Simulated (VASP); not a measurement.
A convergence study with VASP on CoSi2 (fluorite): one setting is varied, all else stays as given below, so the limit is that of these other settings. The cell's lengths are 1 % over those of the tabulated start and one atom is moved, so it is off equilibrium.

```xyz
3
Lattice="0.0000 2.7068 2.7068 2.7068 0.0000 2.7068 2.7068 2.7068 0.0000" Properties=species:S:1:pos:R:3 pbc="T T T"
Co     0.0000     0.0000     0.0000
Si     1.3534     1.3534     1.3534
Si     4.1208     4.0602     4.0602
```

Method: PBE GGA, VASP's PBE PAW potentials (set 64) (plane waves; VASP). The tightest run used: 1000 eV cut-off, 11×11×11 Γ-centred mesh, first-order Methfessel-Paxton smearing of 0.10 eV, potentials Co Si.

The reference is ENCUT = 1000, which took about 8 core-minutes. Times come from single runs on busy shared machines, so they are rough: good to a factor of about 2.

Problem. Of the settings ENCUT = 150; ENCUT = 200; ENCUT = 250; ENCUT = 300; ENCUT = 350; ENCUT = 400; ENCUT = 450; ENCUT = 500; ENCUT = 550; ENCUT = 600; ENCUT = 650; ENCUT = 700; ENCUT = 750; ENCUT = 800; ENCUT = 850; ENCUT = 1000, which is the lowest that keeps the difference from the reference in E (eV/atom) within 0.005 from there on, and what does it cost?

Solution. ENCUT = 300; its cost over the reference is about 1/5.
| setting | difference in E (eV/atom) | cost over the reference |
|---|---|---|
| ENCUT = 150 | 1.5181 | about 1/10 |
| ENCUT = 200 | 0.1481 | about 1/10 |
| ENCUT = 250 | 0.0202 | about 1/9 |
| ENCUT = 300 | 0.0023 | about 1/5 |
| ENCUT = 350 | 0.0001 | about 1/5 |
| ENCUT = 400 | 0.0002 | about 1/3 |
| ENCUT = 450 | 0.0000 | about 1/3 |
| ENCUT = 500 | 0.0000 | about 1/3 |
| ENCUT = 550 | 0.0000 | about 1/3 |
| ENCUT = 600 | 0.0000 | about 1/2 |
| ENCUT = 650 | 0.0000 | within a factor of 2 |
| ENCUT = 700 | 0.0000 | within a factor of 2 |
| ENCUT = 750 | 0.0000 | within a factor of 2 |
| ENCUT = 800 | 0.0000 | within a factor of 2 |
| ENCUT = 850 | 0.0000 | within a factor of 2 |
| ENCUT = 1000 | 0.0000 | reference |

Left out are rungs that failed or repeat a setting and relaxations that didn't move; long series are thinned to 24 rows.

The compound is CoSi2 in the fluorite structure. The cell was not relaxed at this level, it is distorted from the ideal structure. The run is not spin-polarised, so no magnetic state was tried. The electron count is odd and the run is not spin-polarised, which forces a metal.
